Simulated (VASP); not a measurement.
Method: PBE GGA + U (Dudarev), VASP's PBE PAW potentials (set 64) (plane waves; VASP 6.6.1).

Input for VASP

### POSCAR
```
MnO2
1
    4.3163720000     0.0000000000     0.0000000000
    0.0000000000     4.3163720000     0.0000000000
    0.0000000000     0.0000000000     2.8123190000
Mn O
2 4
Direct
  0.0000000000   0.0000000000   0.0000000000
  0.5000000000   0.5000000000   0.5000000000
  0.3049200000   0.3049200000   0.0000000000
  0.6950800000   0.6950800000   0.0000000000
  0.1950800000   0.8049200000   0.5000000000
  0.8049200000   0.1950800000   0.5000000000
```

KPOINTS:
```
Automatic mesh
0
Gamma
5 5 8
0 0 0
```

INCAR:
```
SYSTEM = MnO2
PREC = Accurate
ENCUT = 400
EDIFF = 1E-6
NELM = 100
ALGO = Normal
LREAL = .FALSE.
LASPH = .TRUE.
ISMEAR = -1
SIGMA = 0.1
GGA = PE
LMAXMIX = 4
LWAVE = .FALSE.
LCHARG = .FALSE.
ISIF = 2
ISPIN = 2
LORBIT = 11
LDAU = .TRUE.
LDAUTYPE = 2
LDAUL = 2 -1
LDAUU = 4.0 0
LDAUJ = 0 0
```

POTCAR, in this order: Mn_pv O (PBE.64 set). Program: vasp_std. The INCAR's line for the spin-polarised start is left out here.

Output

### OSZICAR
```
       N       E                     dE             d eps       ncg     rms          rms(c)
DAV:   1     0.572703498193E+03    0.57270E+03   -0.24488E+04  4272   0.152E+03
DAV:   2    -0.421025793138E+01   -0.57691E+03   -0.52969E+03  4454   0.469E+02
DAV:   3    -0.544419524438E+02   -0.50232E+02   -0.49552E+02  4290   0.152E+02
DAV:   4    -0.553427887500E+02   -0.90084E+00   -0.89856E+00  4332   0.212E+01
DAV:   5    -0.553532321209E+02   -0.10443E-01   -0.10441E-01  4326   0.241E+00    0.493E+01
DAV:   6    -0.437804630637E+02    0.11573E+02   -0.78470E+01  4804   0.104E+02    0.369E+01
DAV:   7    -0.425561400541E+02    0.12243E+01   -0.32659E+01  4306   0.739E+01    0.212E+01
DAV:   8    -0.418505848637E+02    0.70556E+00   -0.27765E+00  4248   0.182E+01    0.909E+00
DAV:   9    -0.418550246250E+02   -0.44398E-02   -0.90964E-01  4906   0.136E+01    0.416E+00
DAV:  10    -0.417974700053E+02    0.57555E-01   -0.39776E-01  4304   0.758E+00    0.100E+00
DAV:  11    -0.418025066594E+02   -0.50367E-02   -0.27291E-02  4296   0.125E+00    0.424E-01
DAV:  12    -0.418031396782E+02   -0.63302E-03   -0.30231E-03  4494   0.480E-01    0.236E-01
DAV:  13    -0.418032887250E+02   -0.14905E-03   -0.39701E-04  4346   0.173E-01    0.632E-02
DAV:  14    -0.418033282344E+02   -0.39509E-04   -0.71885E-05  4328   0.713E-02    0.259E-02
DAV:  15    -0.418033339534E+02   -0.57190E-05   -0.14794E-05  4234   0.386E-02    0.170E-02
DAV:  16    -0.418033348424E+02   -0.88905E-06   -0.28009E-06  3256   0.193E-02
   1 F= -.41803335E+02 E0= -.41800498E+02  d E =-.567340E-02  mag=     6.0086
```

**OUTCAR**
```
------------------------ aborting loop because EDIFF is reached ----------------------------------------
  FORCE on cell =-STRESS in cart. coord.  units (eV):
  Direction    XX          YY          ZZ          XY          YZ          ZX
  --------------------------------------------------------------------------------------
  Total        6.1241770      6.1241770      9.1782925      0.0000000      0.0000000      0.0000000
  in kB      187.2647371    187.2647371    280.6533057      0.0000000      0.0000000      0.0000000
  external PRESSURE =     218.3942600 kB  Pullay stress =       0.0000000 kB
  volume of cell :       52.40
      direct lattice vectors                 reciprocal lattice vectors
     4.316372000  0.000000000  0.000000000     0.231676046  0.000000000  0.000000000
     0.000000000  4.316372000  0.000000000     0.000000000  0.231676046  0.000000000
     0.000000000  0.000000000  2.812319000     0.000000000  0.000000000  0.355578439
 POSITION                                       TOTAL-FORCE (eV/Angst)
 -----------------------------------------------------------------------------------
      0.00000      0.00000      0.00000         0.000000     -0.000000     -0.000000
      2.15819      2.15819      1.40616         0.000000     -0.000000     -0.000000
      1.31615      1.31615      0.00000        -0.247851     -0.247851      0.000000
      3.00022      3.00022      0.00000         0.247851      0.247851     -0.000000
      0.84204      3.47433      1.40616         0.247851     -0.247851      0.000000
      3.47433      0.84204      1.40616        -0.247851      0.247851     -0.000000
 -----------------------------------------------------------------------------------
    total drift:                                0.000000      0.000000      0.000000
  FREE ENERGIE OF THE ION-ELECTRON SYSTEM (eV)
  ---------------------------------------------------
  free  energy   TOTEN  =       -41.8033348424 eV

  energy  without entropy=      -41.7976614407  energy(sigma->0) =      -41.80049814

 total charge

# of ion       s       p       d       tot
------------------------------------------
    1        0.388   6.541   4.900  11.828
    2        0.388   6.541   4.900  11.828
    3        1.595   3.539   0.000   5.134
    4        1.595   3.539   0.000   5.134
    5        1.595   3.539   0.000   5.134
    6        1.595   3.539   0.000   5.134
--------------------------------------------------
tot          7.157  27.238   9.799  44.194

 magnetization (x)

# of ion       s       p       d       tot
------------------------------------------
    1        0.018   0.033   2.895   2.946
    2        0.018   0.033   2.895   2.946
    3       -0.002  -0.001   0.000  -0.003
    4       -0.002  -0.001   0.000  -0.003
    5       -0.002  -0.001   0.000  -0.003
    6       -0.002  -0.001   0.000  -0.003
--------------------------------------------------
tot          0.028   0.061   5.790   5.879
```
(Selected blocks of OUTCAR.)

At this cut-off the stress carries a Pulay error, which pulls relaxed volumes low. The run has a spin-polarised start. Other spin orders were not tried in this run.

The structure is rutile-type MnO2 from a computed database's entry, with the cell scaled to a compressed volume, hence most of the large positive pressure; how it stands against other phases isn't given here. The cell was not relaxed at this level. The run is one of a series of settings (LDAU = .TRUE., LDAUJ = 0 0, LDAUL = 2 -1, LDAUTYPE = 2, LDAUU = 4.0 0 against the base run), some of them coarse on purpose. A gapless solution with U can be a metastable orbital state.
